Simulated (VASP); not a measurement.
Here is the system:

```
CELL_PARAMETERS angstrom
      0.00000     3.30729     3.30729
      3.30729     0.00000     3.30729
      3.30729     3.30729     0.00000
ATOMIC_POSITIONS crystal
  Sr 0.00000 0.00000 0.00000
  Te 0.50000 0.50000 0.50000
```

Calculation: PBEsol GGA, VASP's PBE PAW potentials (set 64) (plane waves; VASP). Numerical set-up: 400 eV cut-off, 12×12×12 Γ-centred mesh, Gaussian smearing of 0.010 eV, potentials Sr_sv Te.

Problem. Give the direction-averaged independent-particle dielectric function (no local fields, no excitons; a broadening of 0.1 eV leaves a tail below the gap, and fine structure carries the noise of the k-mesh).

Solution. 
```csv
ħω (eV),ε₁,ε₂
0.00,6.82,0.00
0.20,6.83,0.01
0.40,6.87,0.03
0.60,6.93,0.04
0.80,7.03,0.06
1.00,7.16,0.08
1.20,7.34,0.10
1.40,7.57,0.13
1.70,8.06,0.21
1.90,8.54,0.30
2.10,9.27,0.51
2.30,10.20,1.35
2.50,10.85,2.50
2.70,10.57,3.95
2.90,10.53,5.17
3.10,9.17,6.29
3.40,8.46,7.10
3.60,7.61,7.25
3.80,6.39,7.48
4.00,6.57,8.06
4.20,4.85,7.89
4.40,6.28,7.36
4.60,6.04,9.86
4.80,2.46,9.47
5.10,3.49,9.07
5.30,0.54,9.75
5.50,0.44,7.92
5.70,0.82,7.79
5.90,0.16,8.38
6.10,-1.50,7.95
6.30,-1.66,7.30
6.50,-2.02,6.31
6.80,-3.28,5.55
7.00,-2.87,3.92
7.20,-2.14,3.77
7.40,-2.12,3.86
7.60,-2.51,3.31
7.80,-2.14,2.62
8.00,-1.89,2.69
8.30,-2.42,2.25
```
ε₂ peaks at 4.1 eV (height 8.4), 4.7 eV (height 11.0), 5.2 eV (height 10.3); ε₁(0) averages 6.82, so the electronic refractive index below the gap tends to √6.82 = 2.61.

The compound is SrTe in the rock salt structure. It was relaxed first.
